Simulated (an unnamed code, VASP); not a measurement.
# Cross-check of Al (S5(210) boundary in fcc Al, shift (0.33, 0)) between VASP and the unnamed code, part 2 of 2

Aim: how closely do two programs agree when they are given the same cell, functional and k mesh? Of the first pair: The structure shown is the start of the unnamed-code relaxation below; VASP solves that cell, so the two are compared at the walk's first step.

VASP 6.6.1 and the unnamed code.

So far: Set-up; the unnamed code: relaxation, PBE.

**3. VASP: single point, PBE, start cell, pair 1**

Level of this step: PBE; plane waves and PAW (Al) (VASP).

The same cell, functional, mesh and smearing now go to VASP, with its own data sets.

Lines of VASP's logs that name or quote its potential files are left out.

The input, INCAR:

```
SYSTEM = Al
PREC = Accurate
ENCUT = 400
EDIFF = 1E-06
NELM = 120
ISMEAR = -1
SIGMA = 0.1
LREAL = .FALSE.
ALGO = Normal
GGA = PE
NBANDS = 52
LORBIT = 11
LWAVE = .FALSE.
LCHARG = .FALSE.
ISIF = 2
LASPH = .TRUE.
GGA_COMPAT = .FALSE.
KPAR = 4
```

The input, POSCAR:

```
Al
1.0
    4.9577304970      0.0000000000      0.0000000000
    1.6525768323      3.6952741352      0.0000000000
    0.0000000000      0.0000000000     30.2082257911
Al
21
Direct
    0.5999999742      0.7000000285      0.1655178306
    0.2000000026      0.4000000936      0.1954816559
    0.8000000210      0.0999998881      0.2254454481
    0.4000000954      0.7999999166      0.2554092734
    0.0000000236      0.4999999817      0.2853730656
    0.6000000520      0.2000000468      0.3153368909
    0.1999999248      0.9000000753      0.3453007162
    0.7999999432      0.5999998698      0.3752645084
    0.3999999716      0.2999999349      0.4052283337
    0.0000000000      0.0000000000      0.4351921258
    0.1300000305      0.5999998698      0.5017404897
    0.5299999119      0.9000000753      0.5317042818
    0.9300000391      0.2000000468      0.5616681071
    0.3299999092      0.4999999817      0.5916319324
    0.7300000825      0.7999999166      0.6215957246
    0.1300001083      0.0999998881      0.6515595499
    0.5299999897      0.4000000936      0.6815233421
    0.9299999613      0.7000000285      0.7114871674
    0.3299999871      0.0000000000      0.7414509927
    0.7299999587      0.2999999349      0.7714147849
    0.1300000305      0.5999998698      0.8013786102
```

The input, KPOINTS:

```
Automatic mesh
0
Gamma
6 6 1
0 0 0
```

PAW data sets: Al (PBE family, release 64).

Run with:

```
$ mpirun -np 4 vasp_std
```

Numbers of over 12 decimals in the logs are rounded to 6 here.

Log:

```text
[banner, memory and clock lines left out]
running    4 mpi-ranks, on    1 nodes
 distrk:  each k-point on    1 cores,    4 groups
 distr:  one band on    1 cores,    1 groups

 POSCAR found type information on POSCAR Al
 POSCAR found :  1 types and      21 ions
|                                                                             |
|               ----> ADVICE to this user running VASP <----                  |
|                                                                             |
|     You have a (more or less) 'large supercell' and for larger cells it     |
|     might be more efficient to use real-space projection operators.         |
|     Therefore, try LREAL= Auto in the INCAR file.                           |
|     Mind: For very accurate calculation, you might also keep the            |
|     reciprocal projection scheme (i.e. LREAL=.FALSE.).                      |
|                                                                             |

 LDA part: xc-table for (Slater+PW92), standard interpolation
 POSCAR, INCAR and KPOINTS ok, starting setup
 FFT: planning ... GRIDC
 FFT: planning ... GRID_SOFT
 FFT: planning ... GRID
 WAVECAR not read
 entering main loop
       N       E                     dE             d eps       ncg     rms          rms(c)
DAV:   1     0.103252317290E+03    0.10325E+03   -0.17598E+04  2080   0.747E+02
DAV:   2    -0.667200835922E+02   -0.16997E+03   -0.15621E+03  2596   0.128E+02
DAV:   3    -0.771461100794E+02   -0.10426E+02   -0.10006E+02  2904   0.287E+01
DAV:   4    -0.775289220984E+02   -0.38281E+00   -0.38098E+00  3072   0.632E+00
DAV:   5    -0.775450836505E+02   -0.16162E-01   -0.16156E-01  3216   0.128E+00    0.646E+00
DAV:   6    -0.789733006497E+02   -0.14282E+01   -0.14030E+01  2588   0.120E+01    0.570E+00
DAV:   7    -0.775886623084E+02    0.13846E+01   -0.29054E+01  2728   0.151E+01    0.460E+00
DAV:   8    -0.778559278276E+02   -0.26727E+00   -0.23877E+01  2780   0.127E+01    0.438E+00
DAV:   9    -0.752452915422E+02    0.26106E+01   -0.93872E+00  2616   0.907E+00    0.171E+00
DAV:  10    -0.751463325117E+02    0.98959E-01   -0.72231E-01  2516   0.246E+00    0.675E-01
DAV:  11    -0.751440525073E+02    0.22800E-02   -0.73791E-02  2584   0.934E-01    0.496E-01
DAV:  12    -0.751414837631E+02    0.25687E-02   -0.11256E-02  2560   0.377E-01    0.297E-01
DAV:  13    -0.751378503302E+02    0.36334E-02   -0.51056E-03  2536   0.240E-01    0.158E-01
DAV:  14    -0.751349283280E+02    0.29220E-02   -0.30681E-03  2560   0.183E-01    0.922E-02
DAV:  15    -0.751342999265E+02    0.62840E-03   -0.73751E-04  2768   0.849E-02    0.897E-02
DAV:  16    -0.751339295810E+02    0.37035E-03   -0.40383E-04  2576   0.477E-02    0.298E-02
DAV:  17    -0.751340872958E+02   -0.15771E-03   -0.12359E-04  2592   0.294E-02    0.200E-02
DAV:  18    -0.751345651668E+02   -0.47787E-03   -0.50026E-05  2296   0.208E-02    0.120E-02
DAV:  19    -0.751351108019E+02   -0.54564E-03   -0.61683E-05  2388   0.169E-02    0.135E-02
DAV:  20    -0.751352309111E+02   -0.12011E-03   -0.55952E-06  2424   0.629E-03    0.539E-03
DAV:  21    -0.751352888483E+02   -0.57937E-04   -0.28413E-06  1964   0.349E-03    0.267E-03
DAV:  22    -0.751353152076E+02   -0.26359E-04   -0.18564E-06  2012   0.259E-03    0.174E-03
DAV:  23    -0.751353202696E+02   -0.50620E-05   -0.54251E-07  1972   0.156E-03    0.126E-03
DAV:  24    -0.751353208344E+02   -0.56481E-06   -0.83046E-08  1704   0.897E-04
   1 F= -.75135321E+02 E0= -.74973336E+02  d E =-.323970E+00
```

From OUTCAR (step 3):

```text
ion  position               nearest neighbor table
   1  0.600  0.700  0.166-   3 2.86   2 2.86   4 2.86   2 2.86   3 2.86   2 2.86
   2  0.200  0.400  0.195-   5 2.86   3 2.86   4 2.86   1 2.86   3 2.86   1 2.86   1 2.86   3 2.86
                             4 2.86
   3  0.800  0.100  0.225-   2 2.86   1 2.86   5 2.86   4 2.86   2 2.86   4 2.86   6 2.86   5 2.86
                             1 2.86   2 2.86   4 2.86
   4  0.400  0.800  0.255-   6 2.86   5 2.86   2 2.86   3 2.86   5 2.86   1 2.86   5 2.86   3 2.86
                             6 2.86   2 2.86   7 2.86   3 2.86
   5  0.000  0.500  0.285-   2 2.86   4 2.86   3 2.86   6 2.86   4 2.86   4 2.86   3 2.86   7 2.86
                             6 2.86   6 2.86   8 2.86   7 2.86
   6  0.600  0.200  0.315-   8 2.86   4 2.86   7 2.86   5 2.86   4 2.86   3 2.86   5 2.86   5 2.86
                             9 2.86   8 2.86   7 2.86   7 2.86
   7  0.200  0.900  0.345-  10 2.86   8 2.86   6 2.86   9 2.86   8 2.86   5 2.86   9 2.86   8 2.86
                             6 2.86   4 2.86   5 2.86   6 2.86
   8  0.800  0.600  0.375-   6 2.86   7 2.86  10 2.86   9 2.86   7 2.86   9 2.86   9 2.86   5 2.86
                             7 2.86   6 2.86  10 2.86
   9  0.400  0.300  0.405-  10 2.86   7 2.86   8 2.86  10 2.86  10 2.86   8 2.86   7 2.86   8 2.86
                             6 2.86  11 3.23
  10  0.000  0.000  0.435-  11 2.50   7 2.86   8 2.86   9 2.86   9 2.86   9 2.86   8 2.86
  11  0.130  0.600  0.502-  10 2.50  12 2.86  13 2.86  12 2.86  14 2.86  12 2.86  13 2.86   9 3.23

  LATTYP: Found a base centered orthorhombic cell.
 ALAT       =     4.0479700000
 B/A-ratio  =     2.2360679775
 C/A-ratio  =     7.4625616769

 Subroutine GETGRP returns: Found  1 space group operations
 (whereof  1 operations were pure point group operations)

The static configuration has the point symmetry C_1 .

 Found     20 irreducible k-points:

   k-points           NKPTS =     20   k-points in BZ     NKDIM =     20   number of bands    NBANDS=     52

   dimension x,y,z NGX =    32 NGY =   28 NGZ =  200
   dimension x,y,z NGXF=    64 NGYF=   56 NGZF=  400

   ENCUT  =  400.0 eV  29.40 Ry    5.42 a.u.   8.08  6.60 49.26*2*pi/ulx,y,z

   NELECT =      63.0000    total number of electrons

 k-points in reciprocal lattice and weights: Automatic mesh
   0.00000000  0.00000000  0.00000000       0.028
   0.16666667  0.00000000  0.00000000       0.056
   0.33333333  0.00000000  0.00000000       0.056
   0.50000000  0.00000000  0.00000000       0.028
   0.00000000  0.16666667  0.00000000       0.056
   0.16666667  0.16666667  0.00000000       0.056
   0.33333333  0.16666667  0.00000000       0.056
  -0.16666667  0.16666667  0.00000000       0.056
   0.50000000  0.16666667  0.00000000       0.056
[...]
0.16666667  0.50000000  0.00000000       0.056
   0.33333333  0.50000000  0.00000000       0.056

 average (electrostatic) potential at core
       1 -77.2129       2 -77.2123       3 -77.1658       4 -77.1355       5 -77.1386
       6 -77.1373       7 -77.1782       8 -77.1742       9 -77.2415      10 -77.1387
      11 -76.9812      12 -77.1693      13 -77.1465      14 -77.1351      15 -77.1015
      16 -77.1033      17 -77.0906      18 -77.0907      19 -77.0959      20 -77.1949
      21 -77.0969

 E-fermi :   3.5235

 k-point     1 :       0.0000    0.0000    0.0000
  band No.  band energies     occupation
    ...
     27       2.8599      1.99738
     28       3.0937      1.97317
     29       3.3423      1.71920
     30       3.5875      0.69063
     31       3.6091      0.59666
     32       3.6914      0.31445
     33       3.8160      0.10188
     34       3.9954      0.01769
     35       4.0203      0.01382
     36       4.0493      0.01036
    ...

 k-point     2 :       0.1667    0.0000    0.0000
  band No.  band energies     occupation
    ...
     26       2.9531      1.99336
     27       3.0722      1.97831
     28       3.2390      1.89014
     29       3.4495      1.35403
     30       3.6321      0.50477
     31       3.8048      0.11328
     32       3.8858      0.05204
     33       3.9796      0.02070
     34       4.0498      0.01031
     35       4.2433      0.00150
    ...

 k-point     3 :       0.3333    0.0000    0.0000
  band No.  band energies     occupation
    ...
     25       2.4976      1.99993
     26       2.5237      1.99991
     27       3.3571      1.68156
     28       3.4248      1.45722
     29       3.5732      0.75683
     30       3.6686      0.37977
     31       3.8570      0.06879
     32       3.9937      0.01799
     33       4.6885      0.00002
     34       4.8500      0.00000
    ...

  Total       -6.9752788     -4.6776425     -1.5012367      0.7144318     -1.2347977      0.0058686
  in kB      -20.1937677    -13.5420002     -4.3461525      2.0683145     -3.5747989      0.0169899
  external PRESSURE =     -12.6939735 kB  Pullay stress =       0.0000000 kB

  energy-cutoff  :      400.00
  volume of cell :      553.42
      direct lattice vectors                 reciprocal lattice vectors
     4.957730497  0.000000000  0.000000000     0.201705196 -0.090205306  0.000000000
     1.652576832  3.695274135  0.000000000     0.000000000  0.270615917  0.000000000
     0.000000000  0.000000000 30.208225791     0.000000000  0.000000000  0.033103566

 POSITION                                       TOTAL-FORCE (eV/Angst)
 -----------------------------------------------------------------------------------
      4.13144      2.58669      5.00000        -0.060995      0.023594      0.300899
      1.65258      1.47811      5.90515        -0.060901      0.035730     -0.300616
      4.13144      0.36953      6.81031         0.062034     -0.024777     -0.026780
      3.30515      2.95622      7.71546        -0.068889      0.043257      0.022395
      0.82629      1.84764      8.62061         0.059668     -0.022225      0.023175
      3.30515      0.73905      9.52577        -0.000225     -0.011996     -0.025377
      2.47887      3.32575     10.43092         0.059390     -0.059032      0.055743
      4.95773      2.21716     11.33608        -0.028106      0.023244      0.090700
      2.47887      1.10858     12.24123         0.063393     -0.028473      0.353836
      0.00000      0.00000     13.14638        -0.022072      0.651722     -0.504892
      1.63605      2.21716     15.15669        -0.071318     -0.693983      0.446399
      4.11492      3.32575     16.06184         0.109175     -0.012773     -0.304990
      4.94120      0.73905     16.96700        -0.056699      0.083424     -0.144816
      2.46234      1.84764     17.87215         0.120096     -0.015732     -0.014791
      4.94120      2.95622     18.77730        -0.055779      0.013400      0.019291
      0.80976      0.36953     19.68246         0.037985     -0.033670      0.012470
      3.28863      1.47811     20.58761         0.032542     -0.031718     -0.086384
      5.76749      2.58669     21.49277        -0.033278      0.027302     -0.007407
      1.63605      0.00000     22.39792        -0.016706      0.008492      0.103044
      4.11492      1.10858     23.30307        -0.022714      0.000349      0.296684
      1.63605      2.21716     24.20823        -0.046601      0.023866     -0.308584
 -----------------------------------------------------------------------------------
    total drift:                               -0.000001      0.000013     -0.000039

  FREE ENERGIE OF THE ION-ELECTRON SYSTEM (eV)
  ---------------------------------------------------
  free  energy   TOTEN  =       -75.1353208344 eV

  energy  without entropy=      -74.8113509042  energy(sigma->0) =      -74.97333587

 total charge
# of ion       s       p       d       tot
------------------------------------------
    1        0.502   0.259   0.000   0.761
    2        0.446   0.311   0.000   0.757
    3        0.441   0.326   0.000   0.767
    4        0.426   0.343   0.000   0.769
    5        0.436   0.334   0.000   0.770
    6        0.431   0.339   0.000   0.770
    7        0.428   0.336   0.000   0.765
    8        0.440   0.326   0.000   0.766
    9        0.445   0.309   0.000   0.755
   10        0.459   0.314   0.000   0.774
   11        0.450   0.330   0.000   0.780
   12        0.448   0.308   0.000   0.755
   13        0.440   0.323   0.000   0.764
   14        0.433   0.332   0.000   0.765
   15        0.431   0.336   0.000   0.767
   16        0.428   0.340   0.000   0.768
   17        0.435   0.335   0.000   0.770
   18        0.427   0.343   0.000   0.769
   19        0.440   0.328   0.000   0.768
   20        0.444   0.310   0.000   0.753
   21        0.501   0.262   0.000   0.763
--------------------------------------------------
tot          9.332   6.745   0.000  16.077

[... 3 further parts left out ...]
```

This run has no spin polarisation. Its electron count is odd, so without a moment it is a metal by construction.

**4. Side by side**

Known differences besides the potentials themselves: the cutoff is 420 eV in the unnamed code and 400 eV in VASP. Total energies have different zeros and are not compared.

Forces on 7 of the 21 atoms, those with the largest forces and the largest differences (eV/Å; atoms numbered as in POSCAR):

| atom | unnamed code x, y, z | VASP x, y, z |
| --- | --- | --- |
| Al1 | -0.060, 0.023, 0.300 | -0.061, 0.024, 0.301 |
| Al2 | -0.061, 0.036, -0.300 | -0.061, 0.036, -0.301 |
| Al9 | 0.063, -0.028, 0.354 | 0.063, -0.028, 0.354 |
| Al10 | -0.022, 0.651, -0.502 | -0.022, 0.652, -0.505 |
| Al11 | -0.072, -0.693, 0.445 | -0.071, -0.694, 0.446 |
| Al12 | 0.109, -0.013, -0.305 | 0.109, -0.013, -0.305 |
| Al21 | -0.046, 0.024, -0.309 | -0.047, 0.024, -0.309 |

The forces differ by 0.6 meV/Å r.m.s., which is 0.3 % of the r.m.s. force of 0.182 eV/Å (both taken over all components).

**5. The unnamed code: relaxation, PBE**

This run makes the geometry at which the two programs are then compared.

The structure compared here is the end of the unnamed-code relaxation.

This is the run of step 2 again, met here at its other cell.

**6. VASP: single point, PBE, relaxed atoms in a fixed cell, pair 2**

The same cell, functional, mesh and smearing now go to VASP, with its own data sets.

INCAR is that of step 3.

The input, POSCAR:

```
Al
1.0
    4.9577304970      0.0000000000      0.0000000000
    1.6525768323      3.6952741352      0.0000000000
    0.0000000000      0.0000000000     30.2082257911
Al
21
Direct
    0.6000000000      0.7000000001      0.1655178306
    0.2000000000      0.4000000001      0.1954816430
    0.8000000000      0.1000000001      0.2254454553
    0.4000000000      0.8000000001      0.2554092677
    0.0082289012      0.4963349595      0.2859136552
    0.6153213050      0.1927309458      0.3140949934
    0.2053375788      0.8981982995      0.3455002819
    0.8087651062      0.5971583697      0.3777021712
    0.4041598692      0.2990303632      0.4000133374
    0.9647319682      0.0218829624      0.4444805919
    0.3570378645      0.3272452993      0.4850302690
    0.7578089591      0.6264356936      0.5061332624
    0.1519482227      0.9306126556      0.5393711511
    0.5616419947      0.2254667155      0.5708075001
    0.9550481398      0.5290618489      0.5985479711
    0.3555549545      0.8287873377      0.6289311202
    0.7531334293      0.1303843559      0.6592803963
    0.1400348590      0.4372933248      0.6878449115
    0.5419435749      0.7364925369      0.7189782116
    0.9326538226      0.0412064679      0.7521185768
    0.3259521427      0.3444330030      0.7737693216
```

KPOINTS is that of step 3.

Run with:

```
$ mpirun -np 4 vasp_std
```

Log:

```text
[banner, memory and clock lines left out]
running    4 mpi-ranks, on    1 nodes
[...]
[... a notice as in an earlier step ...]

 LDA part: xc-table for (Slater+PW92), standard interpolation
 POSCAR, INCAR and KPOINTS ok, starting setup
[...]
entering main loop
       N       E                     dE             d eps       ncg     rms          rms(c)
DAV:   1     0.107767316294E+03    0.10777E+03   -0.17670E+04  2080   0.748E+02
DAV:   2    -0.671925551475E+02   -0.17496E+03   -0.16067E+03  2596   0.131E+02
DAV:   3    -0.776751079114E+02   -0.10483E+02   -0.10061E+02  2920   0.290E+01
DAV:   4    -0.780613576247E+02   -0.38625E+00   -0.38422E+00  3096   0.635E+00
[...]
DAV:  22    -0.758719176221E+02   -0.25218E-04   -0.10515E-06  1960   0.208E-03    0.199E-03
DAV:  23    -0.758719276551E+02   -0.10033E-04   -0.93318E-07  1916   0.160E-03    0.139E-03
DAV:  24    -0.758719280405E+02   -0.38534E-06   -0.42595E-08  1656   0.752E-04
   1 F= -.75871928E+02 E0= -.75732697E+02  d E =-.278463E+00
```

OUTCAR, selected parts (step 6):

```text
  Total       -4.5113762     -3.6778581     -0.1794387      0.4522736     -0.0719885     -0.0049090
  in kB      -13.0606511    -10.6475763     -0.5194838      1.3093538     -0.2084102     -0.0142117
  external PRESSURE =      -8.0759037 kB  Pullay stress =       0.0000000 kB

 POSITION                                       TOTAL-FORCE (eV/Angst)
 -----------------------------------------------------------------------------------
      4.13144      2.58669      5.00000        -0.010332      0.004365      0.295991
      1.65258      1.47811      5.90515        -0.074052      0.033966     -0.261247
      4.13144      0.36953      6.81031         0.079832     -0.033867     -0.057999
      3.30515      2.95622      7.71546         0.017132     -0.003885      0.018075
      0.86103      1.83409      8.63694         0.000047     -0.003804     -0.001989
      3.36910      0.71219      9.48825        -0.005336      0.007936      0.002392
      2.50235      3.31909     10.43695         0.001757     -0.002156     -0.006588
      4.99649      2.20666     11.40971        -0.001782     -0.000083      0.003384
      2.49789      1.10500     12.08369        -0.006431      0.002999     -0.009068
      4.81904      0.08086     13.42697         0.012001     -0.007613      0.001132
      2.31090      1.20926     14.65190        -0.010198      0.008400      0.006079
      4.79225      2.31485     15.28939         0.004850      0.002208      0.006971
      2.29123      3.43887     16.29345         0.001514     -0.011515     -0.000309
      3.15707      0.83316     17.24308        -0.005240      0.002766      0.004882
[...]
-----------------------------------------------------------------------------------
    total drift:                               -0.000039     -0.000019     -0.000007

  FREE ENERGIE OF THE ION-ELECTRON SYSTEM (eV)
  ---------------------------------------------------
  free  energy   TOTEN  =       -75.8719280405 eV

  energy  without entropy=      -75.5934650876  energy(sigma->0) =      -75.73269656

[... 2 parts as in an earlier step ...]

[... 1 further part left out ...]
[key lines of the parts left out:]
E-fermi :   3.4766
```

**7. Side by side**

Forces on 9 of the 21 atoms, those with the largest forces and the largest differences (eV/Å; atoms numbered as in POSCAR):

| atom | unnamed code x, y, z | VASP x, y, z |
| --- | --- | --- |
| Al1 | -0.010, 0.004, 0.296 | -0.010, 0.004, 0.296 |
| Al2 | -0.074, 0.034, -0.261 | -0.074, 0.034, -0.261 |
| Al3 | 0.080, -0.034, -0.059 | 0.080, -0.034, -0.058 |
| Al4 | 0.017, -0.004, 0.018 | 0.017, -0.004, 0.018 |
| Al7 | 0.001, -0.002, -0.006 | 0.002, -0.002, -0.007 |
| Al10 | 0.013, -0.008, 0.001 | 0.012, -0.008, 0.001 |
| Al16 | 0.006, 0.002, -0.021 | 0.006, 0.002, -0.021 |
| Al17 | -0.007, 0.004, -0.014 | -0.007, 0.004, -0.014 |
| Al20 | -0.007, 0.001, 0.012 | -0.007, 0.002, 0.013 |

The forces differ by 0.4 meV/Å r.m.s., which is 0.8 % of the r.m.s. force of 0.053 eV/Å (both taken over all components).

**8. Outcome**

```json
{
  "r.m.s. force difference (single point, PBE, start cell, pair 1)": "0.58 meV/Å",
  "r.m.s. force difference (single point, PBE, relaxed atoms in a fixed cell, pair 2)": "0.44 meV/Å"
}
```

What this shows: The r.m.s. force difference is 0.58 meV/Å (single point, PBE, start cell, pair 1), within the 12 meV/Å picked in this series as the mark of a large difference. How closely two codes agree says nothing of how well the functional describes the real material.

[Lines on the potential files, build, host, timing and source positions are cut from VASP's logs without a mark.]

[Logs are printed without paths, hosts, clocks, repeated set-up lines and the standing remarks that a program may print on its own settings, such as how far it seeks lower states.]

[Hosts, paths, dates, database ids (printed as entryN), source tags and the programs' standing remarks are cut or masked in the printed files.]

[VASP runs that did not converge can be left out without a line of their own.]
